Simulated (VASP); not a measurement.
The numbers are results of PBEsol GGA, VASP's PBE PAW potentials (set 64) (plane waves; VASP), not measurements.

VASP ran on this input.

File POSCAR:
```
CrB
1.0
  0.0000000000   2.5749820000   2.5749820000
  2.5749820000   0.0000000000   2.5749820000
  2.5749820000   2.5749820000   0.0000000000
Cr B
1 1
Cart
  0.0000000000   0.0000000000   0.0000000000
  1.2874910000   1.2874910000   1.2874910000
```

**KPOINTS**
```
Automatic
0
Gamma
  11 11 11
```

**INCAR**
```
! general
SYSTEM   =  CrB
PREC     =  Accurate
ENCUT    =  520
LREAL    =  .FALSE.
LASPH    =  .TRUE.

! electronic loop
EDIFF    =  1E-6
NELM     =  100
ALGO     =  Normal
LMAXMIX  =  4

! smearing
ISMEAR   =  1
SIGMA    =  0.1

! functional
GGA      =  PS

! spin
ISPIN    =  2
MAGMOM   =  3.0 0.0

! ions
IBRION   =  2
NSW      =  60
ISIF     =  3
EDIFFG   =  -0.01

! output
LWAVE    =  .FALSE.
LCHARG   =  .FALSE.
LORBIT   =  10
```

POTCAR, in this order: Cr_pv B (PBE.64 set). Program: vasp_std.

Energy and stress use the plane-wave basis of the starting cell. The moments were started parallel, and other spin orders were not tried in this run.

Q: Predict the energy per atom (σ→0), cell moment, volume per atom, band gap (on the k-mesh).

A: 
- energy per atom (σ→0): -7.544 eV/atom
- cell moment: -0.94 μB (only the size has meaning: without spin-orbit coupling, flipping all spins leaves the energy unchanged)
- band gap (on the k-mesh): none (metal, semimetal or under 0.01 eV)
- volume per atom: 11.58 Å^3/atom

### OSZICAR
```
...
DAV:   3    -0.150866897162E+02    0.95690E-01   -0.20452E-01  2952   0.694E+00    0.311E-01
DAV:   4    -0.150867320504E+02   -0.42334E-04   -0.72696E-03  2937   0.572E-01    0.195E-01
DAV:   5    -0.150867959161E+02   -0.63866E-04   -0.27025E-04  3262   0.154E-01    0.694E-02
DAV:   6    -0.150868316969E+02   -0.35781E-04   -0.49972E-05  3072   0.536E-02    0.305E-02
DAV:   7    -0.150868270058E+02    0.46911E-05   -0.34436E-05  3167   0.474E-02    0.126E-02
DAV:   8    -0.150868281037E+02   -0.10979E-05   -0.63027E-06  3077   0.229E-02    0.516E-03
DAV:   9    -0.150868280661E+02    0.37579E-07   -0.41970E-07  1456   0.600E-03
   4 F= -.15086828E+02 E0= -.15087543E+02  d E =-.124527E+01  mag=    -0.9375
```

The structure was generated: CrB was put into the zinc blende type (F-43m), which need not be its known phase. This run relaxes it. Symmetry was kept, so distortions that lower it aren't found.
